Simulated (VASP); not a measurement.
# Y2Si2Rh (I4/mmm) in VASP: further runs

The runs below take Y2Si2Rh through single point, relaxation of cell and atoms, with PBEsol.

All numbers are computed with VASP 6.6.1; they aren't measurements. Logs are shortened: lines on timing, memory, paths and dates and some standing lists are left out, and cuts for length are marked.

## (1) The cell of the first run

The structure is tetragonal, space group I4/mmm (No. 139). Conventional cell: a = 3.461 Å, b = 3.461 Å, c = 16.632 Å, α = 90.00°, β = 90.00°, γ = 90.00°. Y (site symmetry 4mm) has 4 Rh at 2.96 Å and 4 Si at 3.04 Å and 5 Y at 3.32 to 3.46 Å within 3.9 Å. Within 3.2 Å of Si (site symmetry -4m2) lie 4 Si at 2.45 Å and 4 Y at 3.04 Å. Within 3.9 Å of Rh (site symmetry 4/mmm) lie 8 Y at 2.96 Å and 4 Rh at 3.46 Å.

## (2) Single point, PBEsol

File INCAR:

```
SYSTEM = Y2Si2Rh
  PREC = Accurate
  ENCUT = 520
  EDIFF = 1E-6
  ISMEAR = 0
  SIGMA = 0.1
  LREAL = .False.
  LASPH = .True.
  NELM = 100
  ALGO = Normal
  ISIF = 2
  LWAVE = .False.
  LCHARG = .True.
  GGA = PS
  LELF = .True.
  LVHAR = .True.
  NBANDS = 30
```

File KPOINTS:

```
Automatic mesh
0
Gamma
  6 6 6
  0 0 0
```

File POSCAR:

```
Y2Si2Rh
1.0
   -1.7305010426      1.7305010426      8.3158190188
    1.7305010426     -1.7305010426      8.3158190188
    1.7305010426      1.7305010426     -8.3158190188
Y Si Rh
2 2 1
Direct
    0.4002366396      0.4002366396      0.0000000000
    0.5997633604      0.5997633604      0.0000000000
    0.2500000000      0.7500000000      0.5000000000
    0.7500000000      0.2500000000      0.5000000000
    0.0000000000      0.0000000000      0.0000000000
```

Potentials or basis: VASP PAW PBE potentials, release 64 (Y_sv, Si, Rh_pv).

Run with:

```bash
$ cat potpaw_PBE.64/Y_sv/POTCAR potpaw_PBE.64/Si/POTCAR potpaw_PBE.64/Rh_pv/POTCAR > POTCAR
$ mpirun -np 1 vasp_std > vasp.out
```

OUTCAR:

```text
SYSTEM = Y2Si2Rh
   PREC = Accurate
   ENCUT = 520
   EDIFF = 1E-6
   ISMEAR = 0
   LREAL = .False.
   LASPH = .True.
   NELM = 100
   ISIF = 2
   GGA = PS

 ion  position               nearest neighbor table
   1  0.400  0.400  0.000-   5 2.96   5 2.96   5 2.96   5 2.96   4 3.04   3 3.04   3 3.04   4 3.04
                             2 3.32
   2  0.600  0.600  0.000-   5 2.96   5 2.96   5 2.96   5 2.96   4 3.04   4 3.04   3 3.04   3 3.04
                             1 3.32
   3  0.250  0.750  0.500-   4 2.45   4 2.45   4 2.45   4 2.45   1 3.04   2 3.04   2 3.04   1 3.04

   4  0.750  0.250  0.500-   3 2.45   3 2.45   3 2.45   3 2.45   1 3.04   2 3.04   2 3.04   1 3.04

   5  0.000  0.000  0.000-   2 2.96   2 2.96   2 2.96   1 2.96   2 2.96   1 2.96   1 2.96   1 2.96

  LATTYP: Found a body centered tetragonal cell.
 ALAT       =     3.4610020852
 C/A-ratio  =     4.8054400512

  Lattice vectors:

 A1 = (  -1.7305010426,   1.7305010426,   8.3158190188)
 A2 = (   1.7305010426,  -1.7305010426,   8.3158190188)
 A3 = (   1.7305010426,   1.7305010426,  -8.3158190188)

Analysis of symmetry for initial positions (statically):
=====================================================================
 Subroutine PRICEL returns:
 Original cell was already a primitive cell.

 Routine SETGRP: Setting up the symmetry group for a
 body centered tetragonal supercell.

 Subroutine GETGRP returns: Found 16 space group operations
 (whereof 16 operations were pure point group operations)
 out of a pool of 16 trial point group operations.

The static configuration has the point symmetry D_4h.

Analysis of symmetry for dynamics (positions and initial velocities):
=====================================================================
 Subroutine PRICEL returns:
 Original cell was already a primitive cell.

 Routine SETGRP: Setting up the symmetry group for a
 body centered tetragonal supercell.

 Subroutine GETGRP returns: Found 16 space group operations
 (whereof 16 operations were pure point group operations)
 out of a pool of 16 trial point group operations.

The dynamic configuration has the point symmetry D_4h.

 Subroutine INISYM returns: Found 16 space group operations
 (whereof 16 operations are pure point group operations),
 and found     1 'primitive' translations

----------------------------------------------------------------------------------------

                                     Primitive cell

  volume of cell :      99.6113

[... 90 lines left out ...]
   LSORBIT =      F    spin-orbit coupling
   LASPH  =      T    aspherical Exc in radial PAW
   ENCUT  =  520.0 eV  38.22 Ry    6.18 a.u.  16.12 16.12 16.12*2*pi/ulx,y,z
   NELM   =    100;   NELMIN=  2; NELMDL= -5     # of ELM steps
   EDIFF  = 0.1E-05   stopping-criterion for ELM
   LREAL  =      F    real-space projection
[... 7 lines left out ...]
   TEBEG  =    0.0;   TEEND  =   0.0 temperature during run
   PSTRESS=    0.0 pullay stress
   NELECT =      45.0000    total number of electrons
   NUPDOWN=      -1.0000    fix difference up-down
   EMIN   =  10.00;   EMAX   =-10.00  energy-range for DOS
   EFERMI =   0.00;   METHOD = LEGACY
   ISMEAR =     0;   SIGMA  =   0.10  broadening in eV -4-tet -1-fermi 0-gaus
   EFERMI_NEDOS =   21; number of points for ismear=-14 and -15
   IALGO  =     38    algorithm
   IMIX   =      4    mixing-type and parameters
     AMIX     =   0.40;   BMIX     =  1.00
     AMIX_MAG =   1.60;   BMIX_MAG =  1.00
  volume/ion in A,a.u.               =      19.92       134.44
  Fermi-wavevector in a.u.,A,eV,Ry     =   1.256154  2.373786 21.468931  1.577922
  Thomas-Fermi vector in A             =   2.389875
   LORBIT       =      0    0 simple, 1 ext, 2 COOP (PROOUT), +10 PAW based schemes
   GGA     = PS    functional components
   LHFCALC =     F    Hartree Fock is set to
   AEXX    =    0.0000 exact exchange contribution
   IVDW    =     0    specifies the selected vdW correction
   LEPSILON=     F    determine dielectric tensor
   LRPA    =     F    only Hartree local field effects (RPA)
 non-spin polarized calculation
 Gauss-broadening in eV      SIGMA  =   0.10
  energy-cutoff  :      520.00
  volume of cell :       99.61
 maximum number of plane-waves:      2711
   NGX = 33   NGY = 33   NGZ = 33

 number of electron      45.0000002 magnetization

 Free energy of the ion-electron system (eV)
  ---------------------------------------------------
  ext. energy  EPLUGINS =         0.00000000
  ---------------------------------------------------
  free energy    TOTEN  =       -35.70433815 eV

  energy without entropy =      -35.68855276  energy(sigma->0) =      -35.69644546

 E-fermi :   6.2002     XC(G=0): -10.9847

 val. band max:        6.1913724951   @ k =   0.5000   0.1667   0.0000
 cond. band min:       6.2123966200   @ k =  -0.3333   0.3333   0.1667
 fundamental gap:      0.0210241249
 Fermi energy:         6.2001755623

 k-point     1 :       0.0000    0.0000    0.0000
  band No.  band energies     occupation
      1     -39.5590      2.00000
      2     -39.5590      2.00000
      3     -39.5572      2.00000
      4     -35.9163      2.00000
      5     -35.8813      2.00000
      6     -16.1903      2.00000
[... 781 lines left out ...]
     29      10.0643      0.00000
     30      10.3047      0.00000

 [... further k-points ...]

------------------------ aborting loop because EDIFF is reached ----------------------------------------

  FORCE on cell =-STRESS in cart. coord.  units (eV):
  Direction    XX          YY          ZZ          XY          YZ          ZX
  --------------------------------------------------------------------------------------
  -------------------------------------------------------------------------------------
  Total        0.0218759      0.0218759      0.0628120      0.0000000     -0.0000000      0.0000000
  in kB        0.3518589      0.3518589      1.0102862      0.0000000     -0.0000000      0.0000000
  external PRESSURE =       0.5713347 kB  Pullay stress =       0.0000000 kB

 VOLUME and BASIS-vectors are now :
 -----------------------------------------------------------------------------
  energy-cutoff  :      520.00
  volume of cell :       99.61
      direct lattice vectors                 reciprocal lattice vectors
    -1.730501043  1.730501043  8.315819019     0.000000000  0.288933660  0.060126369
     1.730501043 -1.730501043  8.315819019     0.288933660  0.000000000  0.060126369
     1.730501043  1.730501043 -8.315819019     0.288933660  0.288933660  0.000000000

 POSITION                                       TOTAL-FORCE (eV/Angst)
 -----------------------------------------------------------------------------------
      0.00000      0.00000      6.65659        -0.000000     -0.000000      0.003614
      0.00000      0.00000      9.97505         0.000000      0.000000     -0.003614
      1.73050      0.00000      4.15791        -0.000000     -0.000000     -0.000000
      0.00000      1.73050      4.15791        -0.000000     -0.000000      0.000000
      0.00000      0.00000      0.00000        -0.000000     -0.000000     -0.000000
 -----------------------------------------------------------------------------------
    total drift:                               -0.000000      0.000000      0.000000

  FREE ENERGIE OF THE ION-ELECTRON SYSTEM (eV)
  ---------------------------------------------------
  free  energy   TOTEN  =       -35.7043381541 eV

  energy  without entropy=      -35.6885527633  energy(sigma->0) =      -35.69644546
```

stdout:

```text
POSCAR found type information on POSCAR Y SiRh
 POSCAR found :  3 types and       5 ions
 scaLAPACK will be used
 -----------------------------------------------------------------------------
|                                                                             |
|                                                                             |
|     You enforced a specific xc type in the INCAR file but a different       |
|     I HOPE YOU KNOW WHAT YOU ARE DOING!                                     |
|                                                                             |
 -----------------------------------------------------------------------------

 LDA part: xc-table for (Slater+PW92), standard interpolation
 POSCAR, INCAR and KPOINTS ok, starting setup
 FFT: planning ... GRIDC
 FFT: planning ... GRID_SOFT
 FFT: planning ... GRID
 WAVECAR not read
 entering main loop
```

Run time: 4.9 min. Hardware: 1 thread of AMD EPYC 9R45 (Zen 5), shared host; peak memory 0.61 GiB.

What came out:

| Quantity | Value |
| --- | --- |
| Free energy | -35.7043 eV |
| Pressure | 0.1 GPa |
| Largest force | 0.004 eV/Å |
| Band gap on the k mesh | zero (an odd number of electrons rules out a gap without spin polarisation) |

Forces on the atoms (eV/Å):
```
Y    0.000  0.000  0.004
Y    0.000  0.000 -0.004
Si   0.000  0.000  0.000
Si   0.000  0.000  0.000
Rh   0.000  0.000  0.000
```

Caveat: the PAW data sets were made with another functional, which shifts forces and pressure a little.

## (3) Relaxation of cell and atoms, PBEsol

This run uses another cell than the first one, of 19.57 Å³/atom.

File INCAR:

```
SYSTEM = Y2Si2Rh
PREC = Accurate ; ENCUT = 600
EDIFF = 1E-7 ; ISMEAR = 0
SIGMA = 0.1 ; LREAL = .FALSE.
LASPH = .TRUE. ; NELM = 80
ALGO = Normal ; ISIF = 3
LWAVE = .FALSE. ; LCHARG = .FALSE.
GGA = PS ; IBRION = 2
NSW = 90 ; EDIFFG = -0.04
```

File KPOINTS:

```
Automatic mesh
0
G
  6 6 6
  0 0 0
```

File POSCAR:

```
Y2Si2Rh
1.0
   -2.1605030278      2.1605030278      5.2411299938
    2.1605030278     -2.1605030278      5.2411299938
    2.1605030278      2.1605030278     -5.2411299938
Y Si Rh
2 2 1
Direct
    0.3711000000      0.3711000000      0.0000000000
    0.6289000000      0.6289000000      0.0000000000
    0.2500000000      0.7500000000      0.5000000000
    0.7500000000      0.2500000000      0.5000000000
    0.0000000000      0.0000000000      0.0000000000
```

Potentials or basis: VASP PAW PBE potentials, release 64 (Y_sv, Si, Rh_pv).

Run with:

```bash
$ cat potpaw_PBE.64/Y_sv/POTCAR potpaw_PBE.64/Si/POTCAR potpaw_PBE.64/Rh_pv/POTCAR > POTCAR
$ mpirun -np 1 vasp_std > vasp.out
```

Wall time 62 min (1 thread of AMD EPYC 9R45 (Zen 5), shared host); peak memory 0.43 GiB.

The run converged. Its results:

```
Free energy                           : -35.6690 eV
Relaxed volume                        : 19.92 Å³/atom
Relaxed cell                          : a = 8.644 Å, b = 8.644 Å, c = 8.644 Å, α = 156.87°, β = 156.87°, γ = 32.95°
Space group after relaxing (to 0.1 Å) : I4/mmm (No. 139)
Energy gained by relaxing             : 1260.9 meV/atom
Ionic steps                           : 28
Pressure after relaxing               : -0.1 GPa
Largest force after relaxing          : 0.005 eV/Å
Band gap on the k mesh                : zero (an odd number of electrons rules out a gap without spin polarisation)
```

Forces in eV/Å, atoms in the order of the input:
```
Y    0.000  0.000 -0.005
Y    0.000  0.000  0.005
Si   0.000  0.000  0.000
Si   0.000  0.000  0.000
Rh   0.000  0.000  0.000
```

Stress tensor (GPa, compression positive):
```
-0.15  0.00  0.00
 0.00 -0.15  0.00
 0.00  0.00  0.01
```

The path:
| step | energy change (eV) | largest force (eV/Å) | pressure (GPa) | volume (Å³) |
| --- | --- | --- | --- | --- |
| 1 | 0.0000 | 1.6877 | 11.48 | 97.86 |
| 2 | -0.2807 | 1.1695 | -4.55 | 119.09 |
| 3 | -0.4707 | 0.1987 | 0.36 | 109.99 |
| 4 | -0.5345 | 0.0607 | 0.07 | 111.64 |
| 5 | -0.7400 | 0.8376 | -0.78 | 116.36 |
| 6 | -1.1344 | 2.2018 | -2.72 | 124.78 |
| 7 | -1.9861 | 2.7975 | -7.02 | 137.80 |
| 8 | -2.0116 | 2.3676 | -9.15 | 142.23 |
| 9 | -2.0111 | 2.7766 | -7.38 | 138.74 |
| 10 | -2.0229 | 2.7580 | -7.50 | 138.97 |
| 11 | -2.0538 | 2.6936 | -7.87 | 139.62 |
| 12 | -2.0922 | 2.5136 | -8.63 | 140.89 |
| 13 | -2.0973 | 2.4244 | -8.95 | 141.39 |
| 14 | -2.1363 | 2.4405 | -8.92 | 140.94 |
| 15 | -2.2523 | 2.4879 | -8.81 | 139.60 |
| 16 | -2.4804 | 2.5846 | -8.57 | 136.93 |
| 17 | -2.9192 | 2.7847 | -7.94 | 131.65 |
| 18 | -3.6884 | 3.1234 | -6.01 | 121.37 |
| 19 | -4.5134 | 3.7340 | 2.32 | 101.92 |
| 20 | -4.9638 | 3.0658 | 1.48 | 100.56 |
| 21 | -5.7318 | 1.2983 | 2.38 | 96.79 |
| 22 | -5.7791 | 0.1646 | 4.46 | 95.01 |
| 23 | -6.1866 | 0.1593 | 1.19 | 98.01 |
| 24 | -6.2825 | 0.4649 | -0.81 | 100.58 |
| 25 | -6.2831 | 0.4342 | -0.65 | 100.37 |
| 26 | -6.3010 | 0.1976 | 0.16 | 99.43 |
| 27 | -6.3029 | 0.0854 | 0.56 | 99.00 |
| 28 | -6.3043 | 0.0051 | -0.09 | 99.62 |

Final structure:
```
Y Si Rh
1.0
    -1.73331    1.73331    8.28963
     1.73331   -1.73331    8.28963
     1.73331    1.73331   -8.28963
Y Si Rh
2 2 1
Direct
  0.40040 0.40040 0.00000
  0.59960 0.59960 0.00000
  0.25000 0.75000 0.50000
  0.75000 0.25000 0.50000
  0.00000 0.00000 0.00000
```

Levels at points of the mesh, in eV from the Fermi level:
```
           k point  band 18  band 19  band 20  band 21  band 22  band 23  band 24  band 25  band 26  band 27
(0.00, 0.00, 0.00)    -1.75    -1.49    -1.44    -1.44    -1.00    -0.70     0.85     2.03     2.38     2.54
(0.50, 0.00, 0.00)    -2.05    -2.01    -1.34    -0.58     0.06     0.82     0.92     1.05     1.50     2.29
(0.50, 0.50, 0.00)    -2.40    -2.31    -1.42    -0.80    -0.70    -0.60     0.01     0.10     0.91     2.44
(0.50, 0.50, 0.50)    -1.63    -1.63    -1.61    -1.61    -1.49    -0.52    -0.05     1.34     2.84     3.73
```

Caveat: a cell axis changed by over 15 % at a fixed basis, so the end point is rough; the PAW data sets were made with another functional, which shifts forces and pressure a little.
